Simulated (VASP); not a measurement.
# PW (rocksalt type) (Fm-3m) in VASP: a series of runs, part 2 of 2

VASP 6.6.1.

## 3. Single point, PBE

This run uses another cell than the first one, of 10.42 Å³/atom.

INCAR

```
SYSTEM = PW
PREC = Accurate
ENCUT = 500
EDIFF = 1E-6
ISMEAR = -1
SIGMA = 0.08
LREAL = .FALSE.
LASPH = .TRUE.
NELM = 120
ALGO = Normal
ISIF = 2
LWAVE = .FALSE.
LCHARG = .FALSE.
GGA = PE
NBANDS = 16
GGA_COMPAT = .FALSE.
```

KPOINTS

```
Automatic mesh
0
G
  15 15 15
  0 0 0
```

POSCAR

```
PW
1.0
    0.0000000000      2.1840534556      2.1840534556
    2.1840534556      0.0000000000      2.1840534556
    2.1840534556      2.1840534556      0.0000000000
W P
1 1
Direct
    0.0000000000      0.0000000000      0.0000000000
    0.5000000000      0.5000000000      0.5000000000
```

Potentials or basis: VASP PAW PBE potentials, release 64 (W_sv, P).

The run is started by

```console
cat potpaw_PBE.64/W_sv/POTCAR potpaw_PBE.64/P/POTCAR > POTCAR
mpirun -np 1 vasp_std > vasp.out
```

Wall time 20 s (1 thread of Intel Xeon 8481C, shared host); peak memory 0.17 GiB.

The run converged. Its results:

* Free energy: -13.6013 eV
* Pressure: 180.7 GPa
* Band gap on the k mesh: zero (an odd number of electrons rules out a gap without spin polarisation)

Levels at points of the mesh, in eV from the Fermi level:
```
           k point  band 8  band 9  band 10  band 11  band 12  band 13
(0.00, 0.00, 0.00)   -4.75   -3.59    -3.59    -0.32    -0.32    -0.32
```

Caveat: the cell stands under pressure; spin-orbit coupling is left out, which moves the levels of the heavy elements; an odd number of electrons without spin polarisation forces a metal; a magnetic or distorted state may lie lower.

## 4. Single point, PBE (10.37 Å³/atom)

This run uses another cell than the first one, of 10.37 Å³/atom.

INCAR

```
ALGO = Normal ; EDIFF = 1E-6
ENCUT = 500 ; GGA = PE
GGA_COMPAT = False ; ISIF = 2
ISMEAR = -1 ; LASPH = True
LCHARG = False ; LREAL = False
LWAVE = False ; NBANDS = 16
NELM = 120 ; PREC = Accurate
SIGMA = 0.08
```

KPOINTS

```
k-points
0
Gamma
  15 15 15
```

POSCAR

```
PW
1.0
    0.0000000000      2.1805052670      2.1805052670
    2.1805052670      0.0000000000      2.1805052670
    2.1805052670      2.1805052670      0.0000000000
W P
1 1
Direct
    0.0000000000      0.0000000000      0.0000000000
    0.5000000000      0.5000000000      0.5000000000
```

Potentials or basis: VASP PAW PBE potentials, release 64 (W_sv, P).

The run is started by

```console
cat potpaw_PBE.64/W_sv/POTCAR potpaw_PBE.64/P/POTCAR > POTCAR
mpirun -np 1 vasp_std > vasp.out
```

OUTCAR:

```text
EDIFF = 1E-6
   ENCUT = 500
   GGA = PE
   ISIF = 2
   ISMEAR = -1
   LASPH = True
   LREAL = False
   NELM = 120
   PREC = Accurate

 ion  position               nearest neighbor table
   1  0.000  0.000  0.000-   2 2.18   2 2.18   2 2.18   2 2.18   2 2.18   2 2.18
   2  0.500  0.500  0.500-   1 2.18   1 2.18   1 2.18   1 2.18   1 2.18   1 2.18

  LATTYP: Found a face centered cubic cell.
 ALAT       =     4.3610105340

  Lattice vectors:

 A1 = (   0.0000000000,   2.1805052670,   2.1805052670)
 A2 = (   2.1805052670,   0.0000000000,   2.1805052670)
 A3 = (   2.1805052670,   2.1805052670,   0.0000000000)

Analysis of symmetry for initial positions (statically):
=====================================================================
 Subroutine PRICEL returns:
 Original cell was already a primitive cell.

 Routine SETGRP: Setting up the symmetry group for a
 face centered cubic supercell.

 Subroutine GETGRP returns: Found 48 space group operations
 (whereof 48 operations were pure point group operations)
 out of a pool of 48 trial point group operations.

The static configuration has the point symmetry O_h .

Analysis of symmetry for dynamics (positions and initial velocities):
[... 158 lines left out ...]
 E-fermi :  17.5341     XC(G=0): -14.5368

 val. band max:       17.5228968746   @ k =  -0.4000   0.2667   0.1333
 cond. band min:      17.5478373285   @ k =  -0.4000   0.0667   0.0000
 fundamental gap:      0.0249404540
 Fermi energy:        17.5341405613

 k-point     1 :       0.0000    0.0000    0.0000
  band No.  band energies     occupation
      1     -56.9766      2.00000
      2     -21.3680      2.00000
      3     -21.3680      2.00000
      4     -21.3680      2.00000
      5      -0.4552      2.00000
      6      12.7535      2.00000
[... 433 lines left out ...]
      3     -21.4392      2.00000
      4     -21.4320      2.00000
      5       0.7841      2.00000
      6      10.3972      2.00000
[... 8 lines left out ...]
     15      30.1935      0.00000
     16      31.2281      0.00000

 [... further k-points ...]

------------------------ aborting loop because EDIFF is reached ----------------------------------------

  FORCE on cell =-STRESS in cart. coord.  units (eV):
  Direction    XX          YY          ZZ          XY          YZ          ZX
  --------------------------------------------------------------------------------------
  -------------------------------------------------------------------------------------
  Total       23.9189193     23.9189193     23.9189193     -0.0000000      0.0000000      0.0000000
  in kB     1848.2074632   1848.2074632   1848.2074632     -0.0000000      0.0000000      0.0000000
  external PRESSURE =    1848.2074632 kB  Pullay stress =       0.0000000 kB

 VOLUME and BASIS-vectors are now :
 -----------------------------------------------------------------------------
  energy-cutoff  :      500.00
  volume of cell :       20.73
      direct lattice vectors                 reciprocal lattice vectors
     0.000000000  2.180505267  2.180505267    -0.229304651  0.229304651  0.229304651
     2.180505267  0.000000000  2.180505267     0.229304651 -0.229304651  0.229304651
     2.180505267  2.180505267  0.000000000     0.229304651  0.229304651 -0.229304651

 POSITION                                       TOTAL-FORCE (eV/Angst)
 -----------------------------------------------------------------------------------
      0.00000      0.00000      0.00000        -0.000000      0.000000      0.000000
      2.18051      2.18051      2.18051         0.000000     -0.000000     -0.000000
 -----------------------------------------------------------------------------------
    total drift:                                0.000000     -0.000000     -0.000000

  FREE ENERGIE OF THE ION-ELECTRON SYSTEM (eV)
  ---------------------------------------------------
  free  energy   TOTEN  =       -13.4855576363 eV

  energy  without entropy=      -13.4628428687  energy(sigma->0) =      -13.47420025
```

stdout:

```text
POSCAR found type information on POSCAR W P
 POSCAR found :  2 types and       2 ions
 scaLAPACK will be used
 LDA part: xc-table for (Slater+PW92), standard interpolation
 POSCAR, INCAR and KPOINTS ok, starting setup
 FFT: planning ... GRIDC
 FFT: planning ... GRID_SOFT
 FFT: planning ... GRID
 WAVECAR not read
 entering main loop
```

Wall time 24 s (1 thread of Intel Xeon 8481C, shared host); peak memory 0.16 GiB.

What came out:

| Property | Result |
| --- | --- |
| Free energy | -13.4856 eV |
| Pressure | 184.8 GPa |
| Band gap on the k mesh | zero (an odd number of electrons rules out a gap without spin polarisation) |

Levels at points of the mesh, in eV from the Fermi level:
```
           k point  band 6  band 7  band 8  band 9  band 10  band 11  band 12  band 13  band 14  band 15
(0.00, 0.00, 0.00)   -4.78   -4.78   -4.78   -3.61    -3.61    -0.31    -0.31    -0.31     7.23    11.08
```

Caveat: the cell stands under pressure; spin-orbit coupling is left out, which moves the levels of the heavy elements; an odd number of electrons without spin polarisation forces a metal; a magnetic or distorted state may lie lower.

## 5. Summary

```csv
cell,k mesh,gap on the mesh (eV),pressure (GPa)
"a = 3.512 Å, angles 60.0°, 2 atoms",14 × 14 × 14,none,0.1
"a = 3.089 Å, angles 60.0°, 2 atoms",15 × 15 × 15,none,180.7
"a = 3.084 Å, angles 60.0°, 2 atoms",15 × 15 × 15,none,184.8
```

Alike in all rows: task single point; level PBE; potentials or basis VASP PAW PBE potentials, release 64 (W_sv, P); no spin polarisation; cutoff (eV) 500; smearing fermi-dirac 0.08 eV.

Caveats: spin-orbit coupling is left out, which moves the levels of the heavy elements; an odd number of electrons without spin polarisation forces a metal; a magnetic or distorted state may lie lower; the cell stands under pressure (at least some runs).

Total energies depend on the potentials used, so only differences within one code and one set of settings carry meaning.

The gap in the log of VASP goes by the Fermi energy; the results here count the filled bands.